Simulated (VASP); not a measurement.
# CuMoPd (CuMoPd in the AlB2 type) (P-6m2) in VASP: further runs

Runs on CuMoPd (CuMoPd in the AlB2 type). Level: LDA. Tasks: single point, relaxation of cell and atoms.

Program: VASP 6.6.1. These are calculated values, not measurements. Logs are shortened: lines on timing, memory, paths and dates and some standing lists are left out, and cuts for length are marked.

## (1) The cell of the first run

Symmetry: P-6m2, No. 187, hexagonal system. Conventional cell: a = 4.230 Å, b = 4.230 Å, c = 2.581 Å, α = 90.00°, β = 90.00°, γ = 120.00°. Mo (site symmetry -6m2) has 2 Mo at 2.58 Å and 6 Cu at 2.76 Å and 6 Pd at 2.76 Å within 3.4 Å. Cu (site symmetry -6m2) has 3 Pd at 2.44 Å and 2 Cu at 2.58 Å and 6 Mo at 2.76 Å within 3.2 Å. Pd (site symmetry -6m2) has 3 Cu at 2.44 Å and 2 Pd at 2.58 Å and 6 Mo at 2.76 Å within 3.2 Å.

## (2) Single point, LDA

Input file INCAR:

```
PREC = Accurate
ENCUT = 520
EDIFF = 1E-6
ISMEAR = 0
SIGMA = 0.1
LREAL = False
LASPH = True
NELM = 100
ALGO = Normal
ISIF = 2
LWAVE = False
LCHARG = False
NBANDS = 24
```

Input file KPOINTS:

```
Automatic mesh
0
Gamma
  9 9 12
```

Input file POSCAR:

```
CuMoPd
1.0
    4.2296853943      0.0000000000      0.0000000000
   -2.1148426971      3.6630150015      0.0000000000
    0.0000000000      0.0000000000      2.5809525450
Mo Cu Pd
1 1 1
Direct
    0.0000000000      0.0000000000      0.0000000000
    0.3333333333      0.6666666667      0.5000000000
    0.6666666667      0.3333333333      0.5000000000
```

Potentials or basis: VASP PAW LDA potentials, release 64 (Mo_sv, Cu, Pd).

Run with:

```bash
> cat potpaw_LDA.64/Mo_sv/POTCAR potpaw_LDA.64/Cu/POTCAR potpaw_LDA.64/Pd/POTCAR > POTCAR
> mpirun -np 1 vasp_std > vasp.out
```

OUTCAR:

```text
PREC = Accurate
   ENCUT = 520
   EDIFF = 1E-6
   ISMEAR = 0
   LREAL = False
   LASPH = True
   NELM = 100
   ISIF = 2

 ion  position               nearest neighbor table
   1  0.000  0.000  0.000-   2 2.76   3 2.76   2 2.76   3 2.76   2 2.76   2 2.76   3 2.76   3 2.76
                             3 2.76   3 2.76   2 2.76   2 2.76
   2  0.333  0.667  0.500-   3 2.44   3 2.44   3 2.44   1 2.76   1 2.76   1 2.76   1 2.76   1 2.76
                             1 2.76
   3  0.667  0.333  0.500-   2 2.44   2 2.44   2 2.44   1 2.76   1 2.76   1 2.76   1 2.76   1 2.76
                             1 2.76

  LATTYP: Found a hexagonal cell.
 ALAT       =     4.2296853943
 C/A-ratio  =     0.6101996495

  Lattice vectors:

 A1 = (   4.2296853943,   0.0000000000,   0.0000000000)
 A2 = (  -2.1148426971,   3.6630150015,   0.0000000000)
 A3 = (   0.0000000000,   0.0000000000,   2.5809525450)

Analysis of symmetry for initial positions (statically):
=====================================================================
 Subroutine PRICEL returns:
 Original cell was already a primitive cell.

 Routine SETGRP: Setting up the symmetry group for a
 hexagonal supercell.

 Subroutine GETGRP returns: Found 12 space group operations
 (whereof 12 operations were pure point group operations)
 out of a pool of 24 trial point group operations.

The static configuration has the point symmetry D_3h.

Analysis of symmetry for dynamics (positions and initial velocities):
=====================================================================
 Subroutine PRICEL returns:
 Original cell was already a primitive cell.

 Routine SETGRP: Setting up the symmetry group for a
 hexagonal supercell.

 Subroutine GETGRP returns: Found 12 space group operations
 (whereof 12 operations were pure point group operations)
 out of a pool of 24 trial point group operations.

The dynamic configuration has the point symmetry D_3h.

 Subroutine INISYM returns: Found 12 space group operations
 (whereof 12 operations are pure point group operations),
 and found     1 'primitive' translations

----------------------------------------------------------------------------------------

                                     Primitive cell

  volume of cell :      39.9877

  direct lattice vectors                    reciprocal lattice vectors
     4.229685394  0.000000000  0.000000000     0.236424203  0.136499577  0.000000000
    -2.114842697  3.663015001  0.000000000     0.000000000  0.272999155  0.000000000
     0.000000000  0.000000000  2.580952545     0.000000000  0.000000000  0.387453850

  length of vectors
[... 78 lines left out ...]
   ISPIN  =      1    spin polarized calculation?
   LNONCOLLINEAR =      F non collinear calculations
   LSORBIT =      F    spin-orbit coupling
   LASPH  =      T    aspherical Exc in radial PAW
   ENCUT  =  520.0 eV  38.22 Ry    6.18 a.u.   7.86  7.86  4.80*2*pi/ulx,y,z
   NELM   =    100;   NELMIN=  2; NELMDL= -5     # of ELM steps
   EDIFF  = 0.1E-05   stopping-criterion for ELM
   LREAL  =      F    real-space projection
[... 7 lines left out ...]
   TEBEG  =    0.0;   TEEND  =   0.0 temperature during run
   PSTRESS=    0.0 pullay stress
   NELECT =      35.0000    total number of electrons
   NUPDOWN=      -1.0000    fix difference up-down
   EMIN   =  10.00;   EMAX   =-10.00  energy-range for DOS
   EFERMI =   0.00;   METHOD = LEGACY
   ISMEAR =     0;   SIGMA  =   0.10  broadening in eV -4-tet -1-fermi 0-gaus
   EFERMI_NEDOS =   21; number of points for ismear=-14 and -15
   IALGO  =     38    algorithm
   IMIX   =      4    mixing-type and parameters
     AMIX     =   0.40;   BMIX     =  1.00
     AMIX_MAG =   1.60;   BMIX_MAG =  1.00
  volume/ion in A,a.u.               =      13.33        89.95
  Fermi-wavevector in a.u.,A,eV,Ry     =   1.565989  2.959289 33.365842  2.452320
  Thomas-Fermi vector in A             =   2.668383
   LORBIT       =      0    0 simple, 1 ext, 2 COOP (PROOUT), +10 PAW based schemes
   GGA     = CA    functional components
   LHFCALC =     F    Hartree Fock is set to
   AEXX    =    0.0000 exact exchange contribution
   IVDW    =     0    specifies the selected vdW correction
   LEPSILON=     F    determine dielectric tensor
   LRPA    =     F    only Hartree local field effects (RPA)
 non-spin polarized calculation
 Gauss-broadening in eV      SIGMA  =   0.10
  energy-cutoff  :      520.00
  volume of cell :       39.99
 maximum number of plane-waves:      1095
 NGX is ok and might be reduce to    32
   NGX = 15   NGY = 15   NGZ =  9

 number of electron      34.9999993 magnetization

 Free energy of the ion-electron system (eV)
  ---------------------------------------------------
  ext. energy  EPLUGINS =         0.00000000
  ---------------------------------------------------
  free energy    TOTEN  =       -23.25369057 eV

  energy without entropy =      -23.24225127  energy(sigma->0) =      -23.24797092

 E-fermi :  11.1511     XC(G=0): -13.7537

 val. band max:       11.1503039614   @ k =   0.1111   0.0000   0.4167
 cond. band min:      11.1654861607   @ k =   0.2222   0.2222   0.4167
 fundamental gap:      0.0151821993
 Fermi energy:        11.1511311337

 k-point     1 :       0.0000    0.0000    0.0000
  band No.  band energies     occupation
      1     -49.7236      2.00000
      2     -24.0360      2.00000
      3     -24.0360      2.00000
      4     -23.0664      2.00000
      5       2.6134      2.00000
      6       5.2448      2.00000
[... 637 lines left out ...]
     23      23.3216      0.00000
     24      23.3441      0.00000

 [... further k-points ...]

------------------------ aborting loop because EDIFF is reached ----------------------------------------

  FORCE on cell =-STRESS in cart. coord.  units (eV):
  Direction    XX          YY          ZZ          XY          YZ          ZX
  --------------------------------------------------------------------------------------
  -------------------------------------------------------------------------------------
  Total        0.1090877      0.1090877      0.0956451      0.0000000      0.0000000      0.0000000
  in kB        4.3707867      4.3707867      3.8321840      0.0000000      0.0000000      0.0000000
  external PRESSURE =       4.1912525 kB  Pullay stress =       0.0000000 kB

 VOLUME and BASIS-vectors are now :
 -----------------------------------------------------------------------------
  energy-cutoff  :      520.00
  volume of cell :       39.99
      direct lattice vectors                 reciprocal lattice vectors
     4.229685394  0.000000000  0.000000000     0.236424203  0.136499577  0.000000000
    -2.114842697  3.663015001  0.000000000     0.000000000  0.272999155  0.000000000
     0.000000000  0.000000000  2.580952545     0.000000000  0.000000000  0.387453850

 POSITION                                       TOTAL-FORCE (eV/Angst)
 -----------------------------------------------------------------------------------
      0.00000      0.00000      0.00000        -0.000000     -0.000000      0.000000
     -0.00000      2.44201      1.29048        -0.000000      0.000000      0.000000
      2.11484      1.22101      1.29048         0.000000      0.000000      0.000000
 -----------------------------------------------------------------------------------
    total drift:                                0.000000     -0.000000     -0.000000

  FREE ENERGIE OF THE ION-ELECTRON SYSTEM (eV)
  ---------------------------------------------------
  free  energy   TOTEN  =       -23.2536905702 eV

  energy  without entropy=      -23.2422512655  energy(sigma->0) =      -23.24797092
```

OSZICAR:

```text
N       E                     dE             d eps       ncg     rms          rms(c)
DAV:   1     0.289877464416E+03    0.28988E+03   -0.17221E+04  4248   0.195E+03
DAV:   2    -0.128220362297E+02   -0.30270E+03   -0.28898E+03  4272   0.438E+02
DAV:   3    -0.259946250670E+02   -0.13173E+02   -0.12598E+02  4816   0.996E+01
DAV:   4    -0.262217284337E+02   -0.22710E+00   -0.22694E+00  4512   0.129E+01
DAV:   5    -0.262303467527E+02   -0.86183E-02   -0.86181E-02  5992   0.260E+00    0.225E+01
DAV:   6    -0.277753380384E+02   -0.15450E+01   -0.45647E+01  4728   0.210E+02    0.139E+01
DAV:   7    -0.233171088611E+02    0.44582E+01   -0.13349E+01  4736   0.847E+01    0.339E+00
DAV:   8    -0.233281341885E+02   -0.11025E-01   -0.11099E+00  6248   0.304E+01    0.302E+00
DAV:   9    -0.232888205675E+02    0.39314E-01   -0.54845E-01  5416   0.304E+01    0.144E+00
DAV:  10    -0.232544914730E+02    0.34329E-01   -0.79245E-02  4832   0.123E+01    0.298E-01
DAV:  11    -0.232545245068E+02   -0.33034E-04   -0.16120E-02  6048   0.377E+00    0.278E-01
DAV:  12    -0.232538460473E+02    0.67846E-03   -0.56931E-03  5384   0.279E+00    0.113E-01
DAV:  13    -0.232536889377E+02    0.15711E-03   -0.41607E-04  5192   0.819E-01    0.210E-02
DAV:  14    -0.232536902526E+02   -0.13149E-05   -0.33129E-05  6376   0.641E-02    0.927E-03
DAV:  15    -0.232536905702E+02   -0.31764E-06   -0.55247E-06  4432   0.103E-01
   1 F= -.23253691E+02 E0= -.23247971E+02  d E =-.114393E-01
```

stdout:

```text
POSCAR found type information on POSCAR MoCuPd
 POSCAR found :  3 types and       3 ions
 scaLAPACK will be used
 LDA part: xc-table for (Slater(with rela. corr.)+CA(PZ))
 , standard interpolation
 POSCAR, INCAR and KPOINTS ok, starting setup
 FFT: planning ... GRIDC
 FFT: planning ... GRID_SOFT
 FFT: planning ... GRID
 WAVECAR not read
 entering main loop
```

Run time: 69 s. Hardware: 1 thread of AMD EPYC 7R13 (Zen 3), shared host; peak memory 0.18 GiB.

Results:

```yaml
Free_energy: -23.2537 eV
Pressure: 0.4 GPa
```

Levels at points of the mesh, in eV from the Fermi level:
| k point | band 14 | band 15 | band 16 | band 17 | band 18 | band 19 | band 20 | band 21 | band 22 | band 23 |
| --- | --- | --- | --- | --- | --- | --- | --- | --- | --- | --- |
| (0.00, 0.00, 0.00) | -2.67 | -2.14 | -2.14 | -2.03 | -2.03 | 2.50 | 2.50 | 6.10 | 7.10 | 7.10 |
| (0.00, 0.00, 0.50) | -3.17 | -1.41 | 0.26 | 0.26 | 1.55 | 1.55 | 2.10 | 6.24 | 7.77 | 7.77 |

## (3) Relaxation of cell and atoms, LDA

This run uses another cell than the first one, of 13.28 Å³/atom, 0.996 times its volume.

Input file INCAR:

```
PREC = Accurate
ENCUT = 600
EDIFF = 1E-6
ISMEAR = 0
SIGMA = 0.1
LREAL = F
LASPH = T
NELM = 100
ALGO = Fast
ISIF = 3
LWAVE = F
LCHARG = F
GGA = CA
IBRION = 2
NSW = 100
EDIFFG = -0.005
```

Input file KPOINTS:

```
regular mesh
0
Gamma
  9 9 12
```

Input file POSCAR:

```
CuMoPd
1.0
    4.2353077332      0.0000000000      0.0000000000
   -2.1176538666      3.6678840898      0.0000000000
    0.0000000000      0.0000000000      2.5642484484
Mo Cu Pd
1 1 1
Direct
    0.0000000000      0.0000000000      0.0000000000
    0.3333333333      0.6666666667      0.5000000000
    0.6666666667      0.3333333333      0.5000000000
```

Potentials or basis: VASP PAW LDA potentials, release 64 (Mo_sv, Cu, Pd).

Run with:

```bash
> cat potpaw_LDA.64/Mo_sv/POTCAR potpaw_LDA.64/Cu/POTCAR potpaw_LDA.64/Pd/POTCAR > POTCAR
> mpirun -np 1 vasp_std > vasp.out
```

It took 15 min on 1 thread of AMD EPYC 7R13 (Zen 3), shared host; peak memory 0.21 GiB.

Results (log left out):

```yaml
Free_energy: -23.2539 eV
Relaxed_volume: 13.37 Å³/atom
Relaxed_cell: a = 4.235 Å, b = 4.235 Å, c = 2.583 Å, α = 90.00°, β = 90.00°, γ = 120.00°
Space_group_after_relaxing_to_0.05_Å: P-6m2 (No. 187)
Energy_gained_by_relaxing: 1.2 meV/atom
Ionic_steps: 21
Pressure_after_relaxing: 0.0 GPa
```

The path:
```csv
step,energy change (eV),largest force (eV/Å),pressure (GPa),volume (Å³)
1,0.0000,0.0000,1.82,39.83
2,0.0039,0.0000,-3.60,40.71
3,-0.0032,0.0000,-0.44,40.18
4,-0.0032,0.0000,-0.36,40.18
5,-0.0034,0.0000,0.32,40.07
6,-0.0035,0.0000,0.06,40.11
7,-0.0035,0.0000,0.27,40.11
8,-0.0034,0.0000,-0.15,40.14
9,-0.0035,0.0000,-0.03,40.12
10,-0.0035,0.0000,-0.07,40.11
11,-0.0035,0.0000,-0.25,40.11
12,-0.0033,0.0000,1.03,40.03
13,-0.0035,0.0000,-0.55,40.09
14,-0.0035,0.0000,0.60,40.06
15,-0.0035,0.0000,0.16,40.08
16,-0.0035,0.0000,0.18,40.08
17,-0.0035,0.0000,0.18,40.08
18,-0.0035,0.0000,-0.13,40.08
19,-0.0035,0.0000,0.19,40.08
20,-0.0035,0.0000,-0.18,40.15
21,-0.0035,0.0000,0.00,40.11
```

Final structure:
```
Mo Cu Pd
1.0
     4.23459    0.00000    0.00000
    -2.11729    3.66726    0.00000
     0.00000    0.00000    2.58308
Mo Cu Pd
1 1 1
Direct
  0.00000 0.00000 0.00000
  0.33333 0.66667 0.50000
  0.66667 0.33333 0.50000
```

Levels at points of the mesh, in eV from the Fermi level:
```csv
k point,band 14,band 15,band 16,band 17,band 18,band 19,band 20,band 21
"(0.00, 0.00, 0.00)",-2.66,-2.13,-2.13,-2.02,-2.02,2.49,2.49,6.08
"(0.00, 0.00, 0.50)",-3.16,-1.41,0.25,0.25,1.54,1.54,2.09,6.22
```
